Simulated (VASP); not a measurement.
Input:

Pd2TbGe2 has the tetragonal space group I4/mmm (No. 139), Pearson symbol tI10. Lattice parameters: a = b = 4.1907 Å, c = 10.1079 Å, α = β = γ = 90.00°. Tb on 2a sees 8 Ge at 3.198 Å and 2 Ge at 3.852 Å and 8 Pd at 3.283 Å. Ge on 4e has 1 Ge at 2.404 Å and 4 Pd at 2.479 Å and 4 Tb at 3.198 Å and 1 Tb at 3.852 Å. Pd on 4d is coordinated by 4 Ge at 2.479 Å and 4 Pd at 2.963 Å and 4 Tb at 3.283 Å. (Neighbours: up to the widest gap in distance over summed covalent radii, below 1.35, at either atom; cation-cation and far metal-metal contacts left out.)
(The calculation used a cell of 5 atoms; values per cell refer to that cell.)

Calculation: PBEsol GGA, VASP's PBE PAW potentials (set 64) (plane waves; VASP 6.6.1). Run with 480 eV cut-off, 10×10×10 Γ-centred mesh, first-order Methfessel-Paxton smearing of 0.10 eV, potentials Tb_3 Ge_d Pd.

The 4f electrons are frozen in the core of the lanthanide potential, so 4f levels, which can set the real gap, and their magnetism are missing.

Each relaxation starts from this cell; other phases were not tried. The cell is not at zero pressure in this calculation: its residual pressure is 0.47 GPa.

### Question
The cell is relaxed at 1 GPa. What happens?

### Answer
The volume per atom goes from 17.75 to 17.68 Å³ (-0.4 %), which is the change from 0.47 to 1 GPa and so less than the full compression from zero pressure, and the cell becomes a = 4.1857 Å, b = 4.1857 Å, c = 10.0926 Å, α = 90.00°, β = 90.00°, γ = 90.00°, space group I4/mmm.

Failed runs are left out, and for metals the shear rows, which the mesh's noise covers.

The structure comes from a computed database's Pd2TbGe2 entry (I4/mmm); how it stands against other phases isn't given here. The electron count is odd and the run is not spin-polarised, which forces a metal.
